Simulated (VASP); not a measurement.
# Settings for CNH₃: molecular dynamics at constant energy

CNH₃, molecule in box, 5 atoms in the cell. PBE, molecular dynamics; PAW potentials C, N, H (PBE set). VASP 6.6.1.

Wanted: spread of the conserved energy within 1 meV/atom.

Ensemble: NVE; Temperature set (K): 600; Hydrogen mass (amu): natural.

POSCAR:
```
H3CN
1.0
   11.0000000000      0.0000000000      0.0000000000
    0.0000000000     12.0000000000      0.0000000000
    0.0000000000      0.0000000000     10.0000000000
C N H
1 1 3
Direct
    0.5190272700      0.4640041700      0.5013600000
    0.5790636400      0.5507375000      0.4749700000
    0.4233000000      0.4628291700      0.5318300000
    0.5640000000      0.3831375000      0.4939400000
    0.5266545500      0.6203625000      0.4857000000
```

## Time step (fs)

| Time step (fs) | Spread of the conserved energy (meV/atom) | Time (s) |
|---|---|---|
| 3 | 12.2 | 42 |
| 2 | 3.2 | 66 |
| 1.5 | 1.3 | 72 |
| 1 | 0.5 | 82 |
| 0.75 | 0.3 | 90 |
| 0.5 | 0.1 | 111 |
| 0.25 (reference) | 0.0 | 180 |

## Question

The rows run from the loosest to the tightest. For each series: choose the loosest value from which every tighter one stays within the tolerance.

## Answer

- Time step (fs): 1

## All choices together

| Input | Spread of the conserved energy (meV/atom) | Time (s) |
|---|---|---|
| chosen settings | 0.5 | 82 |
| reference settings throughout | 0.0 | 180 |

The tolerance is met.

## The input

INCAR:
```
SYSTEM = H3CN
GGA = PE ; PREC = Normal
ENCUT = 400 ; EDIFF = 1E-6
NELMIN = 4 ; NELM = 60
ALGO = Normal ; LREAL = Auto
LASPH = .True. ; ISMEAR = 0
SIGMA = 0.05 ; ISYM = 0
LWAVE = .False. ; LCHARG = .False.
IBRION = 0 ; NSW = 40
POTIM = 1.0 ; TEBEG = 600
MDALGO = 1 ; ANDERSEN_PROB = 0.0
ISIF = 0 ; RANDOM_SEED = 907885 0 0
NCORE = 4
```

KPOINTS:
```
k-points
0
Gamma
  1 1 1
```

Commands:
```
cat potpaw_PBE.64/C/POTCAR potpaw_PBE.64/N/POTCAR potpaw_PBE.64/H/POTCAR > POTCAR
mpirun -np 4 vasp_gam > vasp.out
```

Limits: 40 fs of 5 atoms are too short for converged averages.

The chosen input took VASP 6.6.1 82 s on 4 cores (Intel Xeon Platinum 8488C (Sapphire Rapids)), a shared host.

## An input that fails: time step far too long

It runs to its end, but gives no usable result.

Changed tags against the starting input:
```
- NSW = 80
- POTIM = 0.5
+ NSW = 20
+ POTIM = 5
```
